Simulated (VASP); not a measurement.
These are LDA (Ceperley-Alder, Perdew-Zunger), VASP's LDA PAW potentials (set 64) (plane waves; VASP) values and carry that method's errors.

Input for VASP

KPOINTS:
```
kpoints
0
gamma
 10 10 10
0 0 0
```

File POSCAR:
```
MgSe
1
    0.0000000000     2.6918840216     2.6918840216
    2.6918840216     0.0000000000     2.6918840216
    2.6918840216     2.6918840216     0.0000000000
Mg Se
1 1
Direct
  0.0000000000   0.0000000000   0.0000000000
  0.5000000000   0.5000000000   0.5000000000
```

**INCAR**
```
ALGO = Normal
EDIFF = 1E-7
ENCUT = 520
ISIF = 2
ISMEAR = -5
LASPH = .TRUE.
LCHARG = .TRUE.
LMAXMIX = 4
LORBIT = 11
LREAL = .FALSE.
LWAVE = .FALSE.
NEDOS = 601
NELM = 100
PREC = Accurate
SYSTEM = MgSe
```

POTCAR, in this order: Mg Se (LDA.64 set). Program: vasp_std.

Output of the run:

**OUTCAR**
```
 ion  position               nearest neighbor table
   1  0.000  0.000  0.000-   2 2.69   2 2.69   2 2.69   2 2.69   2 2.69   2 2.69
   2  0.500  0.500  0.500-   1 2.69   1 2.69   1 2.69   1 2.69   1 2.69   1 2.69
  LATTYP: Found a face centered cubic cell.
 ALAT       =     5.3837680432
 Subroutine PRICEL returns:
 Original cell was already a primitive cell.
 Subroutine GETGRP returns: Found 48 space group operations
The static configuration has the point symmetry O_h .
The dynamic configuration has the point symmetry O_h .
 Subroutine INISYM returns: Found 48 space group operations
 Subroutine IBZKPT returns following result:
 Found     47 irreducible k-points:

 Following reciprocal coordinates:
            Coordinates               Weight
  0.000000  0.000000  0.000000      1.000000
  0.100000  0.000000  0.000000      8.000000
  0.200000  0.000000  0.000000      8.000000
  0.300000  0.000000  0.000000      8.000000
  0.400000  0.000000  0.000000      8.000000
  0.500000  0.000000  0.000000      4.000000
  0.100000  0.100000  0.000000      6.000000
  0.200000  0.100000  0.000000     24.000000
  0.300000  0.100000  0.000000     24.000000
  0.400000  0.100000  0.000000     24.000000
  0.500000  0.100000  0.000000     24.000000
 -0.400000  0.100000  0.000000     24.000000
 -0.300000  0.100000  0.000000     24.000000
 -0.200000  0.100000  0.000000     24.000000
 -0.100000  0.100000  0.000000     12.000000
  0.200000  0.200000  0.000000      6.000000
  0.300000  0.200000  0.000000     24.000000
  0.400000  0.200000  0.000000     24.000000
  0.500000  0.200000  0.000000     24.000000
 -0.400000  0.200000  0.000000     24.000000
 -0.300000  0.200000  0.000000     24.000000
 -0.200000  0.200000  0.000000     12.000000
  0.300000  0.300000  0.000000      6.000000
  0.400000  0.300000  0.000000     24.000000
...
```

OSZICAR:
```
       N       E                     dE             d eps       ncg     rms          rms(c)
DAV:   1     0.226620227738E+02    0.22662E+02   -0.35631E+03   760   0.799E+02
DAV:   2    -0.788186265899E+01   -0.30544E+02   -0.29880E+02   928   0.102E+02
DAV:   3    -0.892797134424E+01   -0.10461E+01   -0.10461E+01   912   0.254E+01
DAV:   4    -0.893146074750E+01   -0.34894E-02   -0.34894E-02  1200   0.168E+00
DAV:   5    -0.893146259702E+01   -0.18495E-05   -0.18495E-05   920   0.317E-02    0.314E+00
DAV:   6    -0.865521209357E+01    0.27625E+00   -0.58349E-01   816   0.354E+00    0.198E+00
DAV:   7    -0.860541106544E+01    0.49801E-01   -0.21541E-01   992   0.222E+00    0.957E-01
DAV:   8    -0.860201659514E+01    0.33945E-02   -0.77989E-03   856   0.583E-01    0.214E-01
DAV:   9    -0.860195172916E+01    0.64866E-04   -0.18332E-04  1016   0.873E-02    0.121E-01
DAV:  10    -0.860194109323E+01    0.10636E-04   -0.79566E-05   920   0.451E-02    0.235E-02
DAV:  11    -0.860194078150E+01    0.31173E-06   -0.13537E-06   944   0.833E-03    0.814E-03
DAV:  12    -0.860194074609E+01    0.35406E-07   -0.21288E-07   752   0.270E-03
   1 F= -.86019407E+01 E0= -.86019407E+01  d E =0.000000E+00
```

### OUTCAR
```
------------------------ aborting loop because EDIFF is reached ----------------------------------------
  FORCE on cell =-STRESS in cart. coord.  units (eV):
  Direction    XX          YY          ZZ          XY          YZ          ZX
  --------------------------------------------------------------------------------------
  Total       -0.0006372     -0.0006372     -0.0006372      0.0000000     -0.0000000      0.0000000
  in kB       -0.0261697     -0.0261697     -0.0261697      0.0000000     -0.0000000      0.0000000
  external PRESSURE =      -0.0261697 kB  Pullay stress =       0.0000000 kB
  volume of cell :       39.01
      direct lattice vectors                 reciprocal lattice vectors
     0.000000000  2.691884022  2.691884022    -0.185743515  0.185743515  0.185743515
     2.691884022  0.000000000  2.691884022     0.185743515 -0.185743515  0.185743515
     2.691884022  2.691884022  0.000000000     0.185743515  0.185743515 -0.185743515
 POSITION                                       TOTAL-FORCE (eV/Angst)
 -----------------------------------------------------------------------------------
      0.00000      0.00000      0.00000        -0.000000      0.000000      0.000000
      2.69188      2.69188      2.69188         0.000000     -0.000000     -0.000000
 -----------------------------------------------------------------------------------
    total drift:                                0.000000      0.000000      0.000000
  FREE ENERGIE OF THE ION-ELECTRON SYSTEM (eV)
  ---------------------------------------------------
  free  energy   TOTEN  =        -8.6019407461 eV

  energy  without entropy=       -8.6019407461  energy(sigma->0) =       -8.60194075

 total charge

# of ion       s       p       d       tot
------------------------------------------
    1        0.151   0.136   0.038   0.324
    2        1.439   2.519   0.014   3.971
--------------------------------------------------
tot          1.590   2.654   0.051   4.296
```
(Selected blocks of OUTCAR.)

The compound is MgSe in the rock salt structure. It was relaxed first.
